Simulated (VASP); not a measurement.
Level of theory: PBE GGA with D3 dispersion (zero damping), VASP's PBE PAW potentials (set 64) (plane waves; VASP).

A VASP calculation is set up with these files.

INCAR:
```
ALGO = Normal
GGA = PE
PREC = Accurate
SIGMA = 0.1   # width (eV)
LASPH = .TRUE.   # aspherical one-centre terms
SYSTEM = Cu3Au
LMAXMIX = 6   # l cut-off of mixed one-centre charges
LCHARG = .FALSE.
IVDW = 11
LWAVE = .FALSE.
NELM = 100   # most electronic steps
LREAL = .FALSE.   # projection in real space or not
ENCUT = 520   # plane-wave cut-off (eV)
ISIF = 2
ISMEAR = 1   # Methfessel-Paxton
EDIFF = 1E-7   # SCF stop (eV)
```

**KPOINTS**
```
Automatic mesh
0
Gamma
8 8 8
0 0 0
```

### POSCAR
```
Cu3Au
1
    3.7953183956     0.0000000000     0.0000000000
    0.0000000000     3.7953183956     0.0000000000
    0.0000000000     0.0000000000     3.7953183956
Cu Au
3 1
Direct
  0.0000000000   0.5000000000   0.5000000000
  0.5000000000   0.0000000000   0.5000000000
  0.5000000000   0.5000000000   0.0000000000
  0.0000000000   0.0000000000   0.0000000000
```

POTCAR, in this order: Cu Au (PBE.64 set). Program: vasp_std.

The run wrote:

### OUTCAR
```
 ion  position               nearest neighbor table
   1  0.000  0.500  0.500-   2 2.68   3 2.68   4 2.68   3 2.68   4 2.68   2 2.68   4 2.68   4 2.68
                             2 2.68   3 2.68   3 2.68   2 2.68
   2  0.500  0.000  0.500-   1 2.68   3 2.68   4 2.68   3 2.68   4 2.68   1 2.68   3 2.68   3 2.68
                             1 2.68   4 2.68   4 2.68   1 2.68
   3  0.500  0.500  0.000-   1 2.68   2 2.68   4 2.68   1 2.68   2 2.68   2 2.68   4 2.68   2 2.68
                             1 2.68   4 2.68   1 2.68   4 2.68
   4  0.000  0.000  0.000-   1 2.68   2 2.68   3 2.68   1 2.68   2 2.68   1 2.68   3 2.68   1 2.68
                             2 2.68   3 2.68   2 2.68   3 2.68
  LATTYP: Found a simple cubic cell.
 ALAT       =     3.7953183956
 Subroutine PRICEL returns:
 Original cell was already a primitive cell.
 Subroutine GETGRP returns: Found 48 space group operations
The static configuration has the point symmetry O_h .
The dynamic configuration has the point symmetry O_h .
 Subroutine INISYM returns: Found 48 space group operations
 Subroutine IBZKPT returns following result:
 Found     35 irreducible k-points:

 Following reciprocal coordinates:
            Coordinates               Weight
  0.000000  0.000000  0.000000      1.000000
  0.125000  0.000000  0.000000      6.000000
  0.250000  0.000000  0.000000      6.000000
  0.375000  0.000000  0.000000      6.000000
  0.500000  0.000000  0.000000      3.000000
  0.125000  0.125000  0.000000     12.000000
  0.250000  0.125000  0.000000     24.000000
  0.375000  0.125000  0.000000     24.000000
  0.500000  0.125000  0.000000     12.000000
  0.250000  0.250000  0.000000     12.000000
  0.375000  0.250000  0.000000     24.000000
  0.500000  0.250000  0.000000     12.000000
  0.375000  0.375000  0.000000     12.000000
  0.500000  0.375000  0.000000     12.000000
  0.500000  0.500000  0.000000      3.000000
  0.125000  0.125000  0.125000      8.000000
  0.250000  0.125000  0.125000     24.000000
  0.375000  0.125000  0.125000     24.000000
  0.500000  0.125000  0.125000     12.000000
  0.250000  0.250000  0.125000     24.000000
  0.375000  0.250000  0.125000     48.000000
  0.500000  0.250000  0.125000     24.000000
  0.375000  0.375000  0.125000     24.000000
  0.500000  0.375000  0.125000     24.000000
  0.500000  0.500000  0.125000      6.000000
  0.250000  0.250000  0.250000      8.000000
  0.375000  0.250000  0.250000     24.000000
  0.500000  0.250000  0.250000     12.000000
  0.375000  0.375000  0.250000     24.000000
  0.500000  0.375000  0.250000     24.000000
  0.500000  0.500000  0.250000      6.000000
  0.375000  0.375000  0.375000      8.000000
  0.500000  0.375000  0.375000     12.000000
  0.500000  0.500000  0.375000      6.000000
  0.500000  0.500000  0.500000      1.000000
   k-points           NKPTS =     35   k-points in BZ     NKDIM =     35   number of bands    NBANDS=     26
   number of dos      NEDOS =    301   number of ions     NIONS =      4
   total plane-waves  NPLWV =  21952
   dimension x,y,z NGX =    28 NGY =   28 NGZ =   28
   dimension x,y,z NGXF=    56 NGYF=   56 NGZF=   56
   ions per type =               3   1
   PREC   = accura    normal or accurate (medium, high low for compatibility)
   ISTART =      0    job   : 0-new  1-cont  2-samecut
   ICHARG =      2    charge: 1-file 2-atom 10-const
   ISPIN  =      1    spin polarized calculation?
   LNONCOLLINEAR =      F non collinear calculations
   LSORBIT =      F    spin-orbit coupling
   INIWAV =      1    electr: 0-lowe 1-rand  2-diag
   ENCUT  =  520.0 eV  38.22 Ry    6.18 a.u.   7.06  7.06  7.06*2*pi/ulx,y,z
   NELM   =    100;   NELMIN=  2; NELMDL= -5     # of ELM steps
   EDIFF  = 0.1E-06   stopping-criterion for ELM
   LREAL  =      F    real-space projection
   NLSPLINE    = F    spline interpolate recip. space projectors
...
```

OSZICAR:
```
       N       E                     dE             d eps       ncg     rms          rms(c)
DAV:   1     0.354808657985E+03    0.35481E+03   -0.20747E+04  1900   0.270E+03
DAV:   2     0.173942171867E+02   -0.33741E+03   -0.32848E+03  1828   0.440E+02
DAV:   3    -0.160987845276E+02   -0.33493E+02   -0.32135E+02  2336   0.176E+02
DAV:   4    -0.171667133905E+02   -0.10679E+01   -0.10620E+01  2536   0.346E+01
DAV:   5    -0.171776212060E+02   -0.10908E-01   -0.10904E-01  2606   0.315E+00    0.150E+01
DAV:   6    -0.157951143436E+02    0.13825E+01   -0.27458E+01  2108   0.118E+02    0.756E+00
DAV:   7    -0.146039903773E+02    0.11911E+01   -0.70696E+00  2222   0.876E+01    0.457E+00
DAV:   8    -0.146072464155E+02   -0.32560E-02   -0.48487E-01  2418   0.777E+00    0.316E+00
DAV:   9    -0.146174732902E+02   -0.10227E-01   -0.35144E-01  2794   0.143E+01    0.215E+00
DAV:  10    -0.145801504281E+02    0.37323E-01   -0.18082E-01  2952   0.118E+01    0.180E-01
DAV:  11    -0.145812747794E+02   -0.11244E-02   -0.16962E-02  2652   0.156E+00    0.237E-01
DAV:  12    -0.145811063534E+02    0.16843E-03   -0.34870E-04  2778   0.242E-01    0.996E-02
DAV:  13    -0.145810502821E+02    0.56071E-04   -0.23184E-04  2692   0.158E-01    0.230E-02
DAV:  14    -0.145810499125E+02    0.36963E-06   -0.19194E-05  2206   0.452E-02    0.129E-02
DAV:  15    -0.145810499119E+02    0.53933E-09   -0.74774E-07  2170   0.131E-02
   1 F= -.17015046E+02 E0= -.17014910E+02  d E =-.406626E-03
```

### OUTCAR
```
------------------------ aborting loop because EDIFF is reached ----------------------------------------
 Edisp (eV)   -2.43400
  FORCE on cell =-STRESS in cart. coord.  units (eV):
  Direction    XX          YY          ZZ          XY          YZ          ZX
  --------------------------------------------------------------------------------------
  Total      -2.64037    -2.64037    -2.64037    -0.00000     0.00000     0.00000
  in kB     -77.38047   -77.38047   -77.38047    -0.00000     0.00000     0.00000
  external pressure =      -77.38 kB  Pullay stress =        0.00 kB
  volume of cell :       54.67
      direct lattice vectors                 reciprocal lattice vectors
     3.795318396  0.000000000  0.000000000     0.263482505  0.000000000  0.000000000
     0.000000000  3.795318396  0.000000000     0.000000000  0.263482505  0.000000000
     0.000000000  0.000000000  3.795318396     0.000000000  0.000000000  0.263482505
  FREE ENERGIE OF THE ION-ELECTRON SYSTEM (eV)
  ---------------------------------------------------
  free  energy   TOTEN  =       -17.0150458307 eV

  energy  without entropy=      -17.0146392043  energy(sigma->0) =      -17.01491029
```
(Selected blocks of OUTCAR.)

The compound is Cu3Au in the L1_2 structure. This cell is one point of a volume scan, at 1.06 of the reference volume.
